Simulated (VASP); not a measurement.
Output of a VASP run:

File OUTCAR:
```
 ion  position               nearest neighbor table
   1  0.333  0.667  0.250-   2 3.41   2 3.41   2 3.43   2 3.43   2 3.44   2 3.44
   2  0.679  0.345  0.750-   1 3.41   1 3.41   1 3.43   1 3.43   1 3.44   1 3.44
  LATTYP: Found a base centered orthorhombic cell.
 ALAT       =     3.3657940000
 B/A-ratio  =     1.7364443576
 C/A-ratio  =     1.6751194518
 Subroutine PRICEL returns:
 Original cell was already a primitive cell.
 Subroutine GETGRP returns: Found  4 space group operations
The static configuration has the point symmetry C_1 .
 The point group associated with its full space group is C_2h.
The dynamic configuration has the point symmetry C_1 .
 Subroutine INISYM returns: Found  4 space group operations
 Subroutine IBZKPT returns following result:
 Found    244 irreducible k-points:

 Following reciprocal coordinates:
            Coordinates               Weight
  0.000000  0.000000  0.000000      1.000000
  0.090909  0.000000  0.000000      2.000000
  0.000000  0.090909  0.000000      2.000000
  0.181818 -0.000000  0.000000      2.000000
 -0.000000  0.181818  0.000000      2.000000
  0.272727  0.000000  0.000000      2.000000
  0.000000  0.272727  0.000000      2.000000
  0.363636  0.000000  0.000000      2.000000
  0.000000  0.363636  0.000000      2.000000
  0.454545 -0.000000  0.000000      2.000000
 -0.000000  0.454545  0.000000      2.000000
  0.090909  0.090909  0.000000      2.000000
  0.181818  0.090909  0.000000      2.000000
  0.090909  0.181818  0.000000      2.000000
  0.272727  0.090909  0.000000      2.000000
  0.090909  0.272727  0.000000      2.000000
  0.363636  0.090909  0.000000      2.000000
  0.090909  0.363636  0.000000      2.000000
  0.454545  0.090909  0.000000      2.000000
  0.090909  0.454545  0.000000      2.000000
 -0.454545  0.090909  0.000000      2.000000
  0.090909 -0.454545  0.000000      2.000000
 -0.363636  0.090909  0.000000      2.000000
  0.090909 -0.363636  0.000000      2.000000
 -0.272727  0.090909  0.000000      2.000000
  0.090909 -0.272727  0.000000      2.000000
 -0.181818  0.090909  0.000000      2.000000
  0.090909 -0.181818  0.000000      2.000000
 -0.090909  0.090909  0.000000      2.000000
  0.181818  0.181818  0.000000      2.000000
  0.272727  0.181818  0.000000      2.000000
  0.181818  0.272727  0.000000      2.000000
  0.363636  0.181818  0.000000      2.000000
  0.181818  0.363636  0.000000      2.000000
  0.454545  0.181818  0.000000      2.000000
  0.181818  0.454545  0.000000      2.000000
 -0.454545  0.181818  0.000000      2.000000
  0.181818 -0.454545  0.000000      2.000000
 -0.363636  0.181818  0.000000      2.000000
  0.181818 -0.363636  0.000000      2.000000
   k-points           NKPTS =    244   k-points in BZ     NKDIM =    244   number of bands    NBANDS=     17
   number of dos      NEDOS =    301   number of ions     NIONS =      2
   total plane-waves  NPLWV =  23040
   dimension x,y,z NGX =    24 NGY =   24 NGZ =   40
   dimension x,y,z NGXF=    48 NGYF=   48 NGZF=   80
   ions per type =               2
   PREC   = accura    normal or accurate (medium, high low for compatibility)
   ISTART =      0    job   : 0-new  1-cont  2-samecut
   ICHARG =      2    charge: 1-file 2-atom 10-const
   ISPIN  =      1    spin polarized calculation?
   LNONCOLLINEAR =      F non collinear calculations
   LSORBIT =      F    spin-orbit coupling
   INIWAV =      1    electr: 0-lowe 1-rand  2-diag
   ENCUT  =  400.0 eV  29.40 Ry    5.42 a.u.   5.50  5.50  9.19*2*pi/ulx,y,z
   NELM   =    100;   NELMIN=  2; NELMDL= -5     # of ELM steps
   EDIFF  = 0.1E-05   stopping-criterion for ELM
   LREAL  =      F    real-space projection
   NLSPLINE    = F    spline interpolate recip. space projectors
   LMAXMIX     =    4 max onsite mixed and CHGCAR
   VOSKOWN=      0    Vosko Wilk Nusair interpolation
   EDIFFG = 0.1E-04   stopping-criterion for IOM
...
```

File OSZICAR:
```
       N       E                     dE             d eps       ncg     rms          rms(c)
DAV:   1     0.108550836992E+03    0.10855E+03   -0.12787E+04  8440   0.119E+03
DAV:   2    -0.272190303368E+01   -0.11127E+03   -0.11000E+03  8950   0.262E+02
DAV:   3    -0.440761863813E+01   -0.16857E+01   -0.16745E+01  9855   0.294E+01
DAV:   4    -0.441681474975E+01   -0.91961E-02   -0.91940E-02  9161   0.227E+00
DAV:   5    -0.441691513434E+01   -0.10038E-03   -0.10038E-03  9551   0.241E-01    0.350E+00
DAV:   6    -0.436785994270E+01    0.49055E-01   -0.93314E-02  8635   0.265E+00    0.242E+00
DAV:   7    -0.435922912527E+01    0.86308E-02   -0.46404E-02  8540   0.186E+00    0.707E-01
DAV:   8    -0.435836352075E+01    0.86560E-03   -0.46026E-03  8509   0.555E-01    0.399E-02
DAV:   9    -0.435836912500E+01   -0.56043E-05   -0.24686E-05  9777   0.470E-02    0.119E-02
DAV:  10    -0.435837475371E+01   -0.56287E-05   -0.70151E-06  8587   0.247E-02    0.300E-03
DAV:  11    -0.435837507235E+01   -0.31864E-06   -0.77337E-07  4480   0.743E-03
   1 F= -.43583751E+01 E0= -.43584314E+01  d E =0.168886E-03
```

### OUTCAR
```
------------------------ aborting loop because EDIFF is reached ----------------------------------------
  FORCE on cell =-STRESS in cart. coord.  units (eV):
  Direction    XX          YY          ZZ          XY          YZ          ZX
  --------------------------------------------------------------------------------------
  Total        1.7760504      1.7608602      1.0060342     -0.0512763      0.0000000      0.0000000
  in kB       51.3129066     50.8740369     29.0659208     -1.4814529      0.0000000      0.0000000
  external PRESSURE =      43.7509548 kB  Pullay stress =       0.0000000 kB
  volume of cell :       55.45
      direct lattice vectors                 reciprocal lattice vectors
     1.682897000 -2.922257000  0.000000000     0.297106715 -0.171100625  0.000000000
     1.682897000  2.922257000  0.000000000     0.297106715  0.171100625  0.000000000
     0.000000000  0.000000000  5.638107000     0.000000000  0.000000000  0.177364495
 POSITION                                       TOTAL-FORCE (eV/Angst)
 -----------------------------------------------------------------------------------
      1.68290      0.97409      1.40953         0.014914     -0.003414      0.000000
      1.72309     -0.97409      4.22858        -0.014914      0.003414      0.000000
 -----------------------------------------------------------------------------------
    total drift:                               -0.000017      0.000000     -0.000000
  FREE ENERGIE OF THE ION-ELECTRON SYSTEM (eV)
  ---------------------------------------------------
  free  energy   TOTEN  =        -4.3583750724 eV

  energy  without entropy=       -4.3585439586  energy(sigma->0) =       -4.35843137
```
(Selected blocks of OUTCAR.)

File POSCAR:
```
Tl
1
    1.6828970000    -2.9222570000     0.0000000000
    1.6828970000     2.9222570000     0.0000000000
    0.0000000000     0.0000000000     5.6381070000
Tl
2
Direct
  0.3333330000   0.6666670000   0.2500000000
  0.6786100000   0.3452760000   0.7500000000
```

Problem. Reconstruct the remaining input files.

Solution. Several could match; the one computed here: the input of the run itself, PBE GGA, plane waves, VASP's PBE PAW potentials (set 64).

File KPOINTS:
```
K-points
0
gamma
 11 11 6
```

### INCAR
```
# general
SYSTEM  = Tl
PREC    = Accurate
ENCUT   = 400
LREAL   = .FALSE.   # projection in real space or not
LASPH   = .TRUE.

# electronic loop
EDIFF   = 1E-6
NELM    = 100   # most electronic steps
ALGO    = Normal
LMAXMIX = 4

# smearing
ISMEAR  = 1   # Methfessel-Paxton
SIGMA   = 0.1   # width (eV)

# functional
GGA     = PE   # PBE

# ions
ISIF    = 2   # forces and stress, cell fixed

# output
LWAVE   = .FALSE.
LCHARG  = .FALSE.
```

POTCAR, in this order: Tl_d (PBE.64 set). Program: vasp_std.

The compound is Tl in the hcp structure. The cell was not relaxed at this level, atoms are displaced from their ideal sites.
